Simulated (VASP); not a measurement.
Given:

```
CELL_PARAMETERS angstrom
      5.05671     0.00000     0.00000
      0.00000     3.26650     0.00000
      0.00000     0.00000     5.47788
ATOMIC_POSITIONS crystal
  Si 0.82109 0.75000 0.58232
  Si 0.17891 0.25000 0.41768
  Si 0.67891 0.25000 0.08232
  Si 0.32109 0.75000 0.91768
  Ni 0.50795 0.25000 0.68852
  Ni 0.49205 0.75000 0.31148
  Ni 0.99205 0.75000 0.18852
  Ni 0.00795 0.25000 0.81148
```

Computed with PBE GGA, VASP's PBE PAW potentials (set 64) (plane waves; VASP). Run with 300 eV cut-off, 5×8×5 Γ-centred mesh, Fermi-Dirac smearing of 0.10 eV, potentials Si Ni.

At this cut-off the stress carries a Pulay error, which pulls relaxed volumes low. Energy and stress use the plane-wave basis of the starting cell.

The ions, cell shape and volume are relaxed. Give the cell that the relaxation ends in.

```
CELL_PARAMETERS angstrom
      5.13418     0.00000     0.00000
      0.00000     3.38463     0.00000
      0.00000     0.00000     5.60626
ATOMIC_POSITIONS crystal
  Si 0.82099 0.75000 0.58521
  Si 0.17901 0.25000 0.41479
  Si 0.67901 0.25000 0.08521
  Si 0.32099 0.75000 0.91479
  Ni 0.50872 0.25000 0.68858
  Ni 0.49128 0.75000 0.31142
  Ni 0.99128 0.75000 0.18858
  Ni 0.00872 0.25000 0.81142
```
Space group Pnma (62), at a tolerance of 0.03 Å.

How do energy and volume change from the first to the last step?

The energy (σ→0) changes by -41.7 meV/atom and the volume by +7.7 %, in 14 ionic steps.

The structure type comes from a computed database's SiNi entry. The starting cell is compressed relative to the PBE minimum, so the changes in energy and volume measure that compression. Symmetry was kept, so distortions that lower it aren't found. The run is one of a series of settings (EDIFFG = -0.01, IBRION = 2, ISIF = 3, NSW = 50 against the base run), some of them coarse on purpose. The run is not spin-polarised, so no magnetic state was tried.
